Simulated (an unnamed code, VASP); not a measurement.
## HfTe2 in two plane-wave programs

Wanted: the spread between two codes on one cell, functional and k mesh. The cell is taken from a series of runs on this material, whose earlier steps may have relaxed, scaled, displaced or heated it; both programs get it as it stands.

Main program and level: unnamed code; plane waves, with VASP 6.6.1 beside it; LDA.

## 1. The structure

The cell holds 3 atoms: 1 Hf and 2 Te. Cell: a = 3.688 Å, b = 3.688 Å, c = 31.000 Å, α = 90.0°, β = 90.0°, γ = 120.0°. Vacuum lies along c.

As a file:

```xyz
3
Lattice="3.6879 0.0000 0.0000 -1.8439 3.1938 0.0000 0.0000 0.0000 31.0000" Properties=species:S:1:pos:R:3
Hf    0.0000    2.1292   10.0000
Te    1.8439    1.0646   11.8757
Te    1.8439    1.0646    8.1243
```

## 2. VASP: zone-centre phonons, LDA

Second derivatives magnify differences that forces hide, and they need a tight electronic threshold.

Lines of VASP's logs that name or quote its potential files are left out.

Input file INCAR:

```
SYSTEM = HfTe2
PREC = Accurate
ENCUT = 500
EDIFF = 1E-08
NELM = 120
ISMEAR = 0
SIGMA = 0.02
LREAL = .FALSE.
ALGO = Normal
GGA = PW92
NBANDS = 17
LASPH = .TRUE.
LORBIT = 11
LWAVE = .FALSE.
LCHARG = .FALSE.
ISIF = 2
IBRION = 8
GGA_COMPAT = .FALSE.
NELMDL = -8
KPAR = 2
```

Input file POSCAR:

```
HfTe2
1.0
    3.6878632644      0.0000000000      0.0000000000
   -1.8439316322      3.1937832727      0.0000000000
    0.0000000000      0.0000000000     31.0000000000
Hf Te
1 2
Direct
    0.3333333333      0.6666666667      0.3225806452
    0.6666666666      0.3333333334      0.3830855569
    0.6666666666      0.3333333334      0.2620757335
```

Input file KPOINTS:

```
Automatic mesh
0
Gamma
12 12 1
0 0 0
```

PAW data sets: Hf_pv and Te (LDA family, release 64).

Started as:

```
$ mpirun -np 2 vasp_std
```

Numbers of over 12 decimals in the logs are rounded to 6 here.

What it wrote:

```text
[banner, memory and clock lines left out]
running    2 mpi-ranks, on    1 nodes
 distrk:  each k-point on    1 cores,    2 groups
 distr:  one band on    1 cores,    1 groups

 POSCAR found type information on POSCAR HfTe
 POSCAR found :  2 types and       3 ions
|                                                                             |
|               ----> ADVICE to this user running VASP <----                  |
|                                                                             |
|     You enforced a specific xc type in the INCAR file but a different       |
|     [... a line on the potential file left out ...]
|     I HOPE YOU KNOW WHAT YOU ARE DOING!                                     |
|                                                                             |

 LDA part: xc-table for (Slater(with rela. corr.)+PW92), standard interpolation
 POSCAR, INCAR and KPOINTS ok, starting setup
 FFT: planning ... GRIDC
 FFT: planning ... GRID_SOFT
 FFT: planning ... GRID
 WAVECAR not read
 entering main loop
       N       E                     dE             d eps       ncg     rms          rms(c)
DAV:   1     0.937363000901E+02    0.93736E+02   -0.85718E+03   814   0.867E+02
DAV:   2    -0.117135627720E+02   -0.10545E+03   -0.10383E+03   912   0.152E+02
DAV:   3    -0.206764324470E+02   -0.89629E+01   -0.89004E+01   962   0.435E+01
DAV:   4    -0.208890801351E+02   -0.21265E+00   -0.21246E+00  1033   0.733E+00
DAV:   5    -0.208919607870E+02   -0.28807E-02   -0.28798E-02  1002   0.861E-01
DAV:   6    -0.208920368471E+02   -0.76060E-04   -0.76058E-04  1067   0.104E-01
DAV:   7    -0.208920386191E+02   -0.17719E-05   -0.17716E-05   986   0.152E-02
DAV:   8    -0.208920386598E+02   -0.40781E-07   -0.40958E-07  1083   0.197E-03    0.466E+01
DAV:   9    -0.202152673198E+02    0.67677E+00   -0.24225E+00   732   0.648E+00    0.329E+01
DAV:  10    -0.202859496742E+02   -0.70682E-01   -0.25846E+00   809   0.714E+00    0.138E+01
DAV:  11    -0.200614612960E+02    0.22449E+00   -0.11153E+00   796   0.416E+00    0.151E+00
DAV:  12    -0.200623287973E+02   -0.86750E-03   -0.47435E-02   811   0.102E+00    0.161E+00
DAV:  13    -0.200613029598E+02    0.10258E-02   -0.44183E-03   880   0.348E-01    0.577E-01
DAV:  14    -0.200612635110E+02    0.39449E-04   -0.45569E-04   830   0.110E-01    0.499E-01
[...]
DAV:  23    -0.200623817172E+02   -0.76044E-05   -0.15244E-07   783   0.106E-03    0.206E-03
DAV:  24    -0.200623826363E+02   -0.91910E-06   -0.59326E-08   775   0.609E-04    0.861E-04
DAV:  25    -0.200623856758E+02   -0.30395E-05   -0.77619E-08   704   0.649E-04    0.483E-04
DAV:  26    -0.200623864474E+02   -0.77160E-06   -0.96516E-09   743   0.277E-04    0.491E-04
DAV:  27    -0.200623871456E+02   -0.69816E-06   -0.68823E-09   654   0.228E-04    0.144E-04
DAV:  28    -0.200623872323E+02   -0.86702E-07    0.18025E-10   728   0.653E-05    0.814E-05
DAV:  29    -0.200623873275E+02   -0.95254E-07    0.38840E-11   593   0.662E-05    0.702E-05
DAV:  30    -0.200623873310E+02   -0.34483E-08    0.61191E-10   494   0.210E-05
   1 F= -.20062387E+02 E0= -.20062106E+02  d E =-.562676E-03
 Linear response reoptimize wavefunctions to high precision
DAV:   1    -0.200623873398E+02   -0.88080E-08    0.58222E-10   603   0.193E-05
DAV:   2    -0.200623873399E+02   -0.78217E-10    0.61488E-10   470   0.604E-06
 Linear response DOF=           4
 Linear response progress:
  Degree of freedom:   1/  4
       N       E                     dE             d eps       ncg     rms          rms(c)
RMM:   1    -0.209011226347E+00   -0.20901E+00    0.49044E+00  2715   0.129E+01
RMM:   2    -0.219217881573E+00   -0.10207E-01   -0.39792E-02  3841   0.122E+00    0.690E-01
RMM:   3    -0.218860114643E+00    0.35777E-03   -0.28879E-03  5286   0.241E-01    0.302E-01
RMM:   4    -0.218691444442E+00    0.16867E-03   -0.30087E-04  5370   0.831E-02    0.181E-01
RMM:   5    -0.218576384939E+00    0.11506E-03   -0.53799E-05  5394   0.425E-02    0.140E-02
RMM:   6    -0.218553379682E+00    0.23005E-04   -0.67085E-06  5261   0.122E-02    0.547E-03
RMM:   7    -0.218545490378E+00    0.78893E-05   -0.18187E-06  5810   0.474E-03    0.364E-03
RMM:   8    -0.218546261580E+00   -0.77120E-06    0.11730E-06  5888   0.137E-03    0.148E-03
RMM:   9    -0.218546764423E+00   -0.50284E-06    0.16744E-06  5928   0.579E-04    0.430E-04
RMM:  10    -0.218546831217E+00   -0.66794E-07    0.15918E-06  5981   0.285E-04    0.131E-04
RMM:  11    -0.218546722797E+00    0.10842E-06    0.12245E-06  5824   0.175E-04    0.919E-05
RMM:  12    -0.218546724871E+00   -0.20740E-08    0.41656E-07  5637   0.117E-04    0.228E-05
RMM:  13    -0.218546771499E+00   -0.46627E-07    0.13364E-07  6147   0.822E-05    0.505E-05
RMM:  14    -0.218546735818E+00    0.35681E-07    0.11467E-07  5572   0.657E-05    0.385E-05
RMM:  15    -0.218546725671E+00    0.10146E-07    0.45176E-08  5815   0.544E-05    0.330E-05
RMM:  16    -0.218546721451E+00    0.42204E-08    0.29509E-08  4275   0.470E-05    0.307E-05
 first order change of Fermi-energy  -0.23616E-03
 force on displaced ion       1 direction 1 :   5.408  -0.001   0.000
 Linear response progress:
  Degree of freedom:   2/  4
       N       E                     dE             d eps       ncg     rms          rms(c)
RMM:   1    -0.259220672792E+00   -0.25922E+00    0.55776E+00   749   0.135E+01
RMM:   2    -0.268958112826E+00   -0.97374E-02   -0.47205E-02   987   0.127E+00    0.642E-01
RMM:   3    -0.268391163712E+00    0.56695E-03   -0.35567E-03  1339   0.260E-01    0.237E-01
RMM:   4    -0.268035057530E+00    0.35611E-03   -0.26655E-04  1404   0.786E-02    0.182E-01
RMM:   5    -0.267726447755E+00    0.30861E-03   -0.61266E-05  1326   0.467E-02    0.507E-02
RMM:   6    -0.267666004083E+00    0.60444E-04   -0.21510E-05  1296   0.208E-02    0.669E-03
RMM:   7    -0.267673224981E+00   -0.72209E-05   -0.18414E-06  1405   0.797E-03    0.664E-03
RMM:   8    -0.267686306411E+00   -0.13081E-04    0.22216E-05  1315   0.532E-03    0.374E-03
RMM:   9    -0.267684707360E+00    0.15991E-05    0.18214E-05  1397   0.244E-03    0.253E-03
RMM:  10    -0.267683433676E+00    0.12737E-05    0.12140E-05  1291   0.171E-03    0.489E-04
RMM:  11    -0.267682707420E+00    0.72626E-06    0.66472E-06  1424   0.944E-04    0.694E-04
RMM:  12    -0.267682045362E+00    0.66206E-06    0.39245E-06  1260   0.831E-04    0.352E-04
RMM:  13    -0.267682183555E+00   -0.13819E-06    0.31045E-06  1387   0.460E-04    0.118E-04
RMM:  14    -0.267682372657E+00   -0.18910E-06    0.15744E-06  1350   0.364E-04    0.113E-04
[...]
RMM:  22    -0.267682119550E+00    0.37689E-08    0.53957E-07  1150   0.297E-05    0.232E-06
RMM:  23    -0.267682116808E+00    0.27418E-08    0.52456E-07  1022   0.275E-05    0.107E-06
RMM:  24    -0.267682114284E+00    0.25235E-08    0.51911E-07  1016   0.262E-05    0.176E-06
RMM:  25    -0.267682111660E+00    0.26241E-08    0.51165E-07  1025   0.255E-05    0.419E-07
RMM:  26    -0.267682111699E+00   -0.38705E-10    0.50611E-07   789   0.247E-05    0.369E-07
RMM:  27    -0.267682112096E+00   -0.39730E-09    0.50259E-07   747   0.244E-05    0.560E-07
RMM:  28    -0.267682112368E+00   -0.27216E-09    0.49896E-07   738   0.243E-05    0.115E-07
RMM:  29    -0.267682112718E+00   -0.34942E-09    0.49499E-07   715   0.241E-05    0.563E-08
 first order change of Fermi-energy   0.73491E-04
 force on displaced ion       1 direction 3 :  -0.000   0.000 -11.628
 Linear response progress:
  Degree of freedom:   3/  4
       N       E                     dE             d eps       ncg     rms          rms(c)
RMM:   1    -0.415284681019E-01   -0.41528E-01    0.36050E-02  6146   0.102E+00
RMM:   2    -0.429125441543E-01   -0.13841E-02   -0.17812E-03  4608   0.230E-01    0.319E-01
RMM:   3    -0.429488330315E-01   -0.36289E-04   -0.42700E-04  4221   0.108E-01    0.179E-01
RMM:   4    -0.432648988614E-01   -0.31607E-03   -0.19890E-04  4473   0.704E-02    0.224E-02
RMM:   5    -0.432251963110E-01    0.39703E-04   -0.12235E-05  4434   0.222E-02    0.828E-03
RMM:   6    -0.432181346246E-01    0.70617E-05   -0.69106E-07  4916   0.643E-03    0.427E-03
RMM:   7    -0.432115814269E-01    0.65532E-05   -0.30693E-07  4584   0.272E-03    0.144E-03
RMM:   8    -0.432127750393E-01   -0.11936E-05    0.51635E-08  4738   0.920E-04    0.693E-04
RMM:   9    -0.432133943928E-01   -0.61935E-06   -0.14452E-08  4865   0.334E-04    0.283E-04
RMM:  10    -0.432134294064E-01   -0.35014E-07    0.28323E-09  4816   0.102E-04    0.257E-05
RMM:  11    -0.432134300308E-01   -0.62439E-09   -0.74556E-08  4972   0.397E-05    0.165E-05
 first order change of Fermi-energy   0.67667E-04
 force on displaced ion       2 direction 1 :   0.155   0.001   0.002
 Linear response progress:
  Degree of freedom:   4/  4
       N       E                     dE             d eps       ncg     rms          rms(c)
RMM:   1    -0.844670325858E-01   -0.84467E-01    0.66276E-02  1543   0.112E+00
RMM:   2    -0.843531045260E-01    0.11393E-03   -0.27656E-03  1220   0.265E-01    0.435E-01
RMM:   3    -0.842310532391E-01    0.12205E-03   -0.41968E-04  1075   0.999E-02    0.236E-01
RMM:   4    -0.843315006358E-01   -0.10045E-03   -0.17694E-04  1087   0.579E-02    0.919E-02
RMM:   5    -0.843114004469E-01    0.20100E-04   -0.37018E-05  1080   0.271E-02    0.187E-02
RMM:   6    -0.842919336938E-01    0.19467E-04   -0.28968E-06  1167   0.959E-03    0.809E-03
RMM:   7    -0.842816260715E-01    0.10308E-04   -0.98322E-07  1214   0.424E-03    0.352E-03
RMM:   8    -0.842853762005E-01   -0.37501E-05   -0.15574E-08  1111   0.175E-03    0.189E-03
RMM:   9    -0.842860750775E-01   -0.69888E-06    0.18287E-10  1193   0.700E-04    0.758E-04
RMM:  10    -0.842863698948E-01   -0.29482E-06   -0.38912E-08  1191   0.512E-04    0.275E-04
RMM:  11    -0.842868243173E-01   -0.45442E-06   -0.17710E-08  1140   0.210E-04    0.126E-04
RMM:  12    -0.842874952531E-01   -0.67094E-06   -0.67104E-09  1194   0.284E-04    0.241E-04
RMM:  13    -0.842876147564E-01   -0.11950E-06   -0.98808E-09  1245   0.154E-04    0.712E-05
RMM:  14    -0.842880409600E-01   -0.42620E-06   -0.52682E-09  1221   0.214E-04    0.698E-05
RMM:  15    -0.842880798708E-01   -0.38911E-07    0.33019E-09  1249   0.111E-04    0.603E-05
RMM:  16    -0.842880946714E-01   -0.14801E-07    0.28185E-09  1243   0.572E-05    0.392E-05
RMM:  17    -0.842881256995E-01   -0.31028E-07    0.59123E-09  1239   0.515E-05    0.191E-05
RMM:  18    -0.842881259526E-01   -0.25307E-09   -0.10599E-08  1182   0.356E-05    0.957E-06
 first order change of Fermi-energy   0.98860E+00
 force on displaced ion       2 direction 3 :   0.000  -0.000  -8.328
 Linear response finished
```

Parts of OUTCAR (step 2):

```text
ion  position               nearest neighbor table
   1  0.333  0.667  0.323-   2 2.84   3 2.84   2 2.84   3 2.84   2 2.84   3 2.84
   2  0.667  0.333  0.383-   1 2.84   1 2.84   1 2.84
   3  0.667  0.333  0.262-   1 2.84   1 2.84   1 2.84

  LATTYP: Found a hexagonal cell.
 ALAT       =     3.6878632644
 C/A-ratio  =     8.4059515707

 Subroutine GETGRP returns: Found 12 space group operations
 (whereof  6 operations were pure point group operations)

The static configuration has the point symmetry C_3v.
 The point group associated with its full space group is D_3h.

 Found     19 irreducible k-points:

   k-points           NKPTS =     19   k-points in BZ     NKDIM =     19   number of bands    NBANDS=     17

   dimension x,y,z NGX =    28 NGY =   28 NGZ =  240
   dimension x,y,z NGXF=    56 NGYF=   56 NGZF=  480

   ENCUT  =  500.0 eV  36.75 Ry    6.06 a.u.   6.72  6.72 56.52*2*pi/ulx,y,z

   NELECT =      22.0000    total number of electrons

 k-points in reciprocal lattice and weights: Automatic mesh
   0.00000000  0.00000000  0.00000000       0.007
   0.08333333 -0.00000000  0.00000000       0.042
   0.16666667  0.00000000  0.00000000       0.042
   0.25000000  0.00000000  0.00000000       0.042
   0.33333333  0.00000000  0.00000000       0.042
   0.41666667  0.00000000  0.00000000       0.042
   0.50000000  0.00000000  0.00000000       0.021
   0.08333333  0.08333333  0.00000000       0.042
   0.16666667  0.08333333  0.00000000       0.083
[...]
0.33333333  0.25000000  0.00000000       0.083
   0.33333333  0.33333333  0.00000000       0.014

 average (electrostatic) potential at core
       1 -45.4742       2 -97.1710       3 -97.1710

  Total        1.4729794      1.4729794      0.0576448      0.0000000      0.0000000      0.0000000
  in kB        6.4634634      6.4634634      0.2529468      0.0000000      0.0000000      0.0000000
  external PRESSURE =       4.3932912 kB  Pullay stress =       0.0000000 kB

  energy-cutoff  :      500.00
  volume of cell :      365.13
      direct lattice vectors                 reciprocal lattice vectors
     3.687863264  0.000000000  0.000000000     0.271159728  0.156554142  0.000000000
    -1.843931632  3.193783273  0.000000000     0.000000000  0.313108284  0.000000000
     0.000000000  0.000000000 31.000000000     0.000000000  0.000000000  0.032258065

 POSITION                                       TOTAL-FORCE (eV/Angst)
 -----------------------------------------------------------------------------------
     -0.00000      2.12919     10.00000         0.000000     -0.000000     -0.000000
      1.84393      1.06459     11.87565        -0.000000      0.000000      0.017104
      1.84393      1.06459      8.12435         0.000000      0.000000     -0.017104
 -----------------------------------------------------------------------------------
    total drift:                                0.000001     -0.000000     -0.000017

 Eigenvectors and eigenvalues of the dynamical matrix
 ----------------------------------------------------

   1 f  =    5.201149 THz    32.679781 2PiTHz  173.491648 cm-1    21.510213 meV
             X         Y         Z           dx          dy          dz
     -0.000000  2.129189 10.000000    -0.000000    0.000000   -0.767174
      1.843932  1.064594 11.875652     0.000000   -0.000000    0.453566
      1.843932  1.064594  8.124348    -0.000000    0.000000    0.453566

   2 f  =    4.557755 THz    28.637217 2PiTHz  152.030332 cm-1    18.849350 meV
             X         Y         Z           dx          dy          dz
     -0.000000  2.129189 10.000000    -0.000000    0.000000    0.000000
      1.843932  1.064594 11.875652     0.000000   -0.000000    0.707107
      1.843932  1.064594  8.124348    -0.000000    0.000000   -0.707107

   3 f  =    2.122648 THz    13.336988 2PiTHz   70.803904 cm-1     8.778561 meV
             X         Y         Z           dx          dy          dz
     -0.000000  2.129189 10.000000     0.000000   -0.000000   -0.000000
      1.843932  1.064594 11.875652    -0.000016   -0.707107   -0.000000
      1.843932  1.064594  8.124348     0.000016    0.707107    0.000000

   4 f  =    2.122648 THz    13.336988 2PiTHz   70.803904 cm-1     8.778561 meV
             X         Y         Z           dx          dy          dz
     -0.000000  2.129189 10.000000    -0.000000   -0.000000   -0.000000
      1.843932  1.064594 11.875652    -0.707107    0.000016    0.000000
      1.843932  1.064594  8.124348     0.707107   -0.000016   -0.000000

   5 f  =    0.013465 THz     0.084603 2PiTHz    0.449142 cm-1     0.055686 meV
             X         Y         Z           dx          dy          dz
     -0.000000  2.129189 10.000000     0.120207    0.627189    0.000000
      1.843932  1.064594 11.875652     0.102426    0.534416    0.000000
      1.843932  1.064594  8.124348     0.102426    0.534416    0.000000

   6 f  =    0.013465 THz     0.084603 2PiTHz    0.449142 cm-1     0.055686 meV
             X         Y         Z           dx          dy          dz
     -0.000000  2.129189 10.000000    -0.627189    0.120207    0.000000
      1.843932  1.064594 11.875652    -0.534416    0.102426    0.000000
      1.843932  1.064594  8.124348    -0.534416    0.102426    0.000000

   7 f/i=    0.000622 THz     0.003911 2PiTHz    0.020762 cm-1     0.002574 meV
             X         Y         Z           dx          dy          dz
     -0.000000  2.129189 10.000000     0.000000   -0.000000    0.641439
      1.843932  1.064594 11.875652     0.000000   -0.000000    0.542474
      1.843932  1.064594  8.124348     0.000000   -0.000000    0.542474

   8 f/i=    3.536060 THz    22.217719 2PiTHz  117.950257 cm-1    14.623961 meV
             X         Y         Z           dx          dy          dz
     -0.000000  2.129189 10.000000     0.769535    0.000020    0.000000
      1.843932  1.064594 11.875652    -0.451562   -0.000012    0.000000
      1.843932  1.064594  8.124348    -0.451562   -0.000012    0.000000

   9 f/i=    3.536060 THz    22.217719 2PiTHz  117.950257 cm-1    14.623961 meV
             X         Y         Z           dx          dy          dz
     -0.000000  2.129189 10.000000     0.000020   -0.769535   -0.000000
      1.843932  1.064594 11.875652    -0.000012    0.451562   -0.000000
      1.843932  1.064594  8.124348    -0.000012    0.451562    0.000000

 ELASTIC MODULI CONTR FROM IONIC RELAXATION (kBar)
 Direction    XX          YY          ZZ          XY          YZ          ZX
 --------------------------------------------------------------------------------
 XX         -77.5363    -77.5363   -161.0778     -0.0000     -0.0000      0.0000
 YY         -77.5363    -77.5363   -161.0778     -0.0000      0.0000     -0.0000
 ZZ        -161.0778   -161.0778   -334.6308     -0.0000      0.0000      0.0000
 XY          -0.0000     -0.0000     -0.0000     -0.0000     -0.0000     -0.0000
 YZ          -0.0000      0.0000      0.0000     -0.0000    -61.8738      0.0000
 ZX           0.0000     -0.0000      0.0000     -0.0000      0.0000    -55.3299
 --------------------------------------------------------------------------------
```

Harder data sets than Hf_pv exist (the GW ones), and pressures, volumes and forces can shift noticeably with them.

(Continued in part 2 of 2.)

[Lines on the potential files, build, host, timing and source positions are cut from VASP's logs without a mark.]

[Logs are printed without paths, hosts, clocks, repeated set-up lines and the standing remarks that a program may print on its own settings, such as how far it seeks lower states.]

[Hosts, paths, dates, database ids (printed as entryN), source tags and the programs' standing remarks are cut or masked in the printed files.]

[VASP runs that did not converge can be left out without a line of their own.]
